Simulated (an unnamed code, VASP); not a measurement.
# Cross-check of Te2W between VASP and the unnamed code, part 2 of 2

Wanted: the spread between two codes on one cell, functional and k mesh. The cell is taken from a series of runs on this material, whose earlier steps may have relaxed, scaled, displaced or heated it; both programs get it as it stands.

VASP 6.6.1 and the unnamed code.

So far: Set-up; VASP: zone-centre phonons, LDA.

## (3) the unnamed code: zone-centre phonons, LDA

Level of this step: the unnamed code beside VASP: Kohn-Sham DFT, plane waves, LDA (unnamed code).

The unnamed code runs on its PAW soft_1 files.

The same cell, functional (in two slightly different forms), mesh and smearing now go to the unnamed code, which takes its cutoff from its data sets.

input.yaml reads:

```yaml
crystal:
  lattice:
    - [3.3802419978, 0.0, 0.0]
    - [-1.6901209989, 2.927375441, 0.0]
    - [0.0, 0.0, 30.424]
  atoms:
    - { symbol: W, position: [0.0, 0.0, 0.328687878] }
    - { symbol: Te, position: [0.3333333333, 0.6666666667, 0.3902639623] }
    - { symbol: Te, position: [0.6666666667, 0.3333333333, 0.2671117937] }
  periodic: [true, true, false]
kpoints:
  mp_grid: { grid: [15, 15, 1] }
hamiltonian:
  xc: lda
  pseudopotentials: { kind: paw, paw: { folder: soft_1 }, xc_functional: pbe }
scf:
  occupations: { method: methfessel_paxton, width: 0.2 }
output:
  eigenvalues: true
phonons:
  method: dfpt
```

Started as:

```bash
$ dft run input.yaml --threads 4 --pin off --max-ram 16384MiB --backend cpu --events-out ev --progress --plain --runs-dir out
```

Numbers of over 12 decimals in the logs are rounded to 6 here.

The log of the run:

```text
Warning: crystal.symmetry: narrowed to the stabiliser of the run's FFT grids — unitary ops 12 → 6. A phonons.method: dfpt run fills in the rows of the dynamical matrix that it does not solve by its symmetry operations, which is exact only for operations that map its FFT grids onto themselves: filled in by any other, the frequencies could depend on the order in which like atoms are typed, or, by more than the grids' own error, on where the crystal sits among the grids' points. Excluded: 6 operations. The run can therefore solve more perturbations, solve them on more k-points, or both, and cost more. [rest of the remark cut]
Engine: dft, aarch64-unknown-linux-gnu
Pseudopotentials: kind: paw
Pseudopotential: W, paw, valence charge 14, recommended cutoff 420 eV (normal), soft_1/W.paw
Pseudopotential: Te, paw, valence charge 16, recommended cutoff 420 eV (normal), soft_1/Te.paw
Functional definition: SPW92
  exchange = slater_x
  correlation = pw_c
Crystal: 3 atoms, lattice volume = 301.053 Å³
Basis set: ecut = 420 eV, 5921 PW (Γ), exchange–correlation on 48×48×432 points (8 copies of the dense FFT grid, shifted against one another)
Bands: 28, of which v1, the nominal top of the filled ones, is band 23 counted from 1 (22 counted from 0)
Symmetry: 12 space group operations
k-points: 64 of 225 (irreducible under 2 space group operations, time reversal used)
Non-local potential: W, projectors of the file, l = 0: 3, l = 1: 2, l = 2: 2, l = 3: 1
Non-local potential: Te, projectors of the file, l = 0: 2, l = 1: 2, l = 2: 2, l = 3: 1
PAW form: soft (Blöchl's): semilocal exchange-correlation on the pseudo side does not see the compensation charge
PAW frozen core: W, regenerated for the run's functional, and the local potential with it (the file was generated under x = pbe(κ = 0.804, μ = 0.219515), c = pbe(β = 0.066725))
PAW frozen core: Te, regenerated for the run's functional, and the local potential with it (the file was generated under x = pbe(κ = 0.804, μ = 0.219515), c = pbe(β = 0.066725))
PAW one-centre angular grid: W, 590 points (default); XC on 64 Gauss nodes
PAW one-centre angular grid: Te, 590 points (default); XC on 64 Gauss nodes
Initial density: superposition of atomic densities (neutral atoms: chi_scale 0, normalization atom)
Initial wavefunctions: pseudopotential atomic-orbital guess
Functional: x = slater, c = lda
SCF iter   1: F=—  HF=-23785.429361 eV  |F-HF|=—  |Δ(HF+E_count)|=         —  Δρ=1.54e-2  dr2=3.95e0  ethr=3.10e-3  ⟨swp⟩=15.7  Hψ=13995  notcnv=0
preconditioner: auto → LDOS  [metal: Δε(μ)=0.123 eV  Ē_g=7.895 eV  σ=0.200 eV  W_gap=0.49  n_scr=18 (ndim 8)  ℏωp=9.1 eV  f_vac=0.735  D(μ)=0.68/eV (n_scr^D=6)  β→1.0]
SCF iter   2: F=—  HF=-23786.114672 eV  |F-HF|=—  |Δ(HF+E_count)|=   6.85e-1  S|Δr|=    0.00e0  Δρ=2.28e-2  dr2=1.09e1  ethr=3.10e-3  ⟨swp⟩=5.5  Hψ=5236  notcnv=0  defer=9  recentre
SCF iter   3: F=—  HF=-23784.860361 eV  |F-HF|=—  |Δ(HF+E_count)|=    1.25e0  S|Δr|=    0.00e0  Δρ=4.98e-3  dr2=3.99e-1  ethr=3.10e-3  ⟨swp⟩=5.6  Hψ=6100  notcnv=0  defer=10
SCF iter   4: F=—  HF=-23784.802582 eV  |F-HF|=—  |Δ(HF+E_count)|=   5.78e-2  S|Δr|=    0.00e0  Δρ=4.58e-4  dr2=2.20e-3  ethr=8.67e-4  ⟨swp⟩=2.9  Hψ=3260  notcnv=0  defer=13
SCF iter   5: F=—  HF=-23784.801643 eV  |F-HF|=—  |Δ(HF+E_count)|=   9.39e-4  S|Δr|=    0.00e0  Δρ=2.25e-4  dr2=2.51e-4  ethr=4.79e-6  ⟨swp⟩=4.4  Hψ=4428  notcnv=0  defer=13
SCF iter   6: F=—  HF=-23784.801576 eV  |F-HF|=—  |Δ(HF+E_count)|=   6.73e-5  S|Δr|=    0.00e0  Δρ=7.13e-5  dr2=2.93e-5  ethr=5.45e-7  ⟨swp⟩=4.1  Hψ=4334  notcnv=0  defer=13
SCF iter   7: F=—  HF=-23784.801571 eV  |F-HF|=—  |Δ(HF+E_count)|=   4.62e-6  S|Δr|=    0.00e0  Δρ=2.10e-5  dr2=5.95e-7  ethr=6.38e-8  ⟨swp⟩=3.8  Hψ=3741  notcnv=0  defer=13
SCF iter   8: F=—  HF=-23784.801566 eV  |F-HF|=—  |Δ(HF+E_count)|=   5.46e-6  S|Δr|=    0.00e0  Δρ=3.35e-6  dr2=3.38e-8  ethr=1.29e-9  ⟨swp⟩=4.0  Hψ=4241  notcnv=0  defer=13
SCF iter   9: F=—  HF=-23784.801566 eV  |F-HF|=—  |Δ(HF+E_count)|=   1.26e-7  S|Δr|=    0.00e0  Δρ=5.72e-7  dr2=6.73e-10  ethr=7.35e-11  ⟨swp⟩=3.6  Hψ=3503  notcnv=0  defer=13
SCF iter  10: F=—  HF=-23784.801566 eV  |F-HF|=—  |Δ(HF+E_count)|=   4.60e-9  S|Δr|=    0.00e0  Δρ=1.24e-7  dr2=5.45e-11  ethr=1.46e-12  ⟨swp⟩=4.1  Hψ=4647  notcnv=0  defer=13
SCF iter  11: F=-23784.801566 eV  HF=-23784.801566 eV  |F-HF|=3.64e-12  |Δ(HF+E_count)|=   1.14e-9  S|Δr|=    0.00e0  Δρ=1.51e-8  dr2=9.58e-13  ethr=1.00e-12  ⟨swp⟩=18.6  Hψ=15213  notcnv=0
SCF 1 converged in 11 iterations: F = -23784.801566 eV  dr2 = 9.58e-13
  greatest PAW one-centre occupation: 0.999 electrons in one spin orbital (limit 2), on the W atom at site 0 (counted from 0), in its partial waves of l = 0
DFPT response loops at Γ: preconditioner auto → none (partly filled bands, converged f_vac=0.738); β = 0.50; Broyden in place of MSR1
SCF converged after 11 iterations
Stability not checked: this state was not tested for a lower state beside it, because cold or Methfessel-Paxton smearing, or corrected tetrahedra, fill the levels in a way that the test cannot read (fill_not_monotonic; see scf.lower_state_search)
Free energy (F): -23784.801566 eV
Harris-Foulkes:  -23784.801566 eV  (|F-HF|=3.64e-12)
Internal energy: -23784.807978 eV  (E = F + TS)
E sigma→0 (E₀):  -23784.803169 eV
Entropy (-TS):   0.006412 eV (2.137 meV/atom)
Fermi energy:    -4.248221 eV
--- Per-component energies (eV) ---
  E_band       = -1416.227303
  E_kinetic    = 774.415540
  E_local      = -114074.720371  (includes V_loc(G=0)·N_el)
  E_nonlocal   = 125.287017
  E_hartree    = 56582.211699
  E_xc         = -511.165390
  E_vxc        = -438.457694  (∫ρ·V_xc dr)
  E_paw        = -17364.055818  (= ΣΔE_a)
  E_vpaw       = -967.175409  (= ΣTr[D̂ρ^β])
  E_aug_tail   = 0.000289  (compensation charges beyond the density's cutoff)
  E_ewald      = 50681.578524
  E_core_change = 1.640534  (= ΣΔE_core)
  E_smearing   = 0.006412  (= −TS)
  E_closure    = 0.000000  (closes the sum)
  Σ components = -23784.801566   (vs F -23784.801566, Δ=0.00e0)
--- Band table (eV; the first three rows and the last of 64) ---
  k-point 0: bands = [... 19 lower, -6.7356, -5.9465, -4.8214, -4.8214, -2.4928, -2.4928, -0.9146 (-0.9156°), -0.5863, ... 1 higher]
  k-point 1: bands = [... 19 lower, -6.6658, -5.9374, -4.9834, -4.9343, -2.8447, -2.4524, -0.7926 (-0.7937°), -0.6786, ... 1 higher]
  k-point 2: bands = [... 19 lower, -6.6075, -6.0278, -5.4374, -5.1718, -3.3948, -2.4267, -1.5296 (-1.5296°), -0.5434, ... 1 higher]
  k-point 63: bands = [... 19 lower, -8.1115, -7.8828, -7.0014, -4.5367, -4.0549, -2.8043, -2.4072, -0.7554, ... 1 higher]
  ° read free of the cell's end (the report's vacuum.weakly_bound_levels)
--- Phonons (Γ-DFPT): 6 representative perturbations + reference, on 64 of 225 k-points (Σ response iterations 26) ---
  ASR residual: 3.654e-5 → 0.000e0 eV/Å²; symmetrization residual: 6.940e-5 eV/Å²
  The last average, over the group as it would stand without the narrowing to the FFT grids, took up to 2.300e-5 eV/Å² of the zone centre's force constants
  ASR residual per site (eV/Å²): 3.65e-5 3.43e-5 9.82e-6
  Γ frequencies (cm⁻¹): 0.00 0.00 0.00 118.80 118.80 156.83 156.83 172.47 217.70
  non-analytic LO–TO correction: not included (Born effective charges unavailable; polar crystals: no LO–TO splitting at Γ)
```

Wall time 95 s (4 threads of Arm Neoverse V2, shared host); peak memory 1.8 GiB.

## (4) Side by side

Known differences besides the potentials themselves: the unnamed code cuts the interaction across the vacuum, VASP repeats the sheet without a dipole correction; the data sets hold 46 valence electrons in the unnamed code (on its PAW soft_1 files) and 18 in VASP; the cutoff is 420 eV in the unnamed code and 600 eV in VASP; VASP's log shows a relativistic correction to its local exchange, the unnamed code's none. Total energies have different zeros and are not compared.

Both answers:

```
                  quantity  unnamed  VASP  difference
optical mode 1 to 2 (cm⁻¹)   118.8  118.6     +0.17 %
optical mode 3 to 4 (cm⁻¹)   156.8  156.1     +0.46 %
     optical mode 5 (cm⁻¹)   172.5  173.8     -0.76 %
     optical mode 6 (cm⁻¹)   217.7  216.7     +0.47 %
```

Modes are paired by rising frequency, not by their patterns, so a pair may set unlike modes beside each other; they are those without the splitting of longitudinal modes. Where the cell holds vacuum, a pressure given here is an average over it and none of the material.

## (5) Results

```
r.m.s. difference of the optical zone-centre modes, each program's sorted by frequency (zone-centre phonons, LDA) : 0.80 cm⁻¹
difference in optical mode 5 (zone-centre phonons, LDA)                                                           : -0.8 %
```

In words: The r.m.s. difference of the optical zone-centre modes, each program's sorted by frequency is 0.80 cm⁻¹ (zone-centre phonons, LDA). The data sets hold unlike numbers of valence electrons (46 in the unnamed code and 18 in VASP), so part of the differences may come from the potentials. Among the rows given in per cent, the largest difference of the zone-centre phonons, LDA pair is in optical mode 5, -0.8 %. Such differences can come from data sets, numerical settings and the points named under the comparisons, not from the functional's error against experiment.

[Lines on the potential files, build, host, timing and source positions are cut from VASP's logs without a mark.]

[Logs are printed without paths, hosts, clocks, repeated set-up lines and the standing remarks that a program may print on its own settings, such as how far it seeks lower states.]

[Hosts, paths, dates, database ids (printed as entryN), source tags and the programs' standing remarks are cut or masked in the printed files.]

[VASP runs that did not converge can be left out without a line of their own.]
